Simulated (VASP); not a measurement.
Computed with optB86b-vdW, VASP's PBE PAW potentials (set 64) (plane waves; VASP 6.6.1).

VASP ran on this input.

**INCAR**
```
# general
SYSTEM    =  KMgF3
PREC      =  Accurate
ENCUT     =  520
LREAL     =  F
LASPH     =  T
ICHARG    =  11

# electronic loop
EDIFF     =  1E-7
NELM      =  100
ALGO      =  Normal

# smearing
ISMEAR    =  0
SIGMA     =  0.05

# functional
GGA       =  MK
LUSE_VDW  =  T
AGGAC     =  0.0
PARAM1    =  0.1234
PARAM2    =  1.0

# output
LWAVE     =  F
LCHARG    =  F
LORBIT    =  11
```

### KPOINTS
```
k-points along high-symmetry lines
15
Line-mode
Reciprocal
  0.000000   0.000000   0.000000 ! GAMMA
  0.000000   0.500000   0.000000 ! X

  0.000000   0.500000   0.000000 ! X
  0.500000   0.500000   0.000000 ! M

  0.500000   0.500000   0.000000 ! M
  0.000000   0.000000   0.000000 ! GAMMA

  0.000000   0.000000   0.000000 ! GAMMA
  0.500000   0.500000   0.500000 ! R

  0.500000   0.500000   0.500000 ! R
  0.000000   0.500000   0.000000 ! X

  0.500000   0.500000   0.500000 ! R
  0.500000   0.500000   0.000000 ! M
```

File POSCAR:
```
KMgF3
1
    3.9972561634     0.0000000000     0.0000000000
    0.0000000000     3.9972561634    -0.0000000000
    0.0000000000     0.0000000000     3.9972561634
K Mg F
1 1 3
Direct
  0.0000000000   0.0000000000   0.0000000000
  0.5000000000   0.5000000000   0.5000000000
  0.5000000000   0.0000000000   0.5000000000
  0.0000000000   0.5000000000   0.5000000000
  0.5000000000   0.5000000000   0.0000000000
```

POTCAR, in this order: K_sv Mg F (PBE.64 set). Program: vasp_std. Read from the step before: CHGCAR.

Q: What will the output report for the number of k-points (NKPTS), largest plane-wave count, number of space-group operations, FFT grid (NGX, NGY, NGZ)?

A: 
```yaml
number of k-points (NKPTS): 90
largest_plane_wave_count: 1751
number_of_space_group_operations: 48
FFT grid (NGX, NGY, NGZ): 30 × 30 × 30
```

The compound is KMgF3 in the cubic perovskite structure. It was relaxed first.
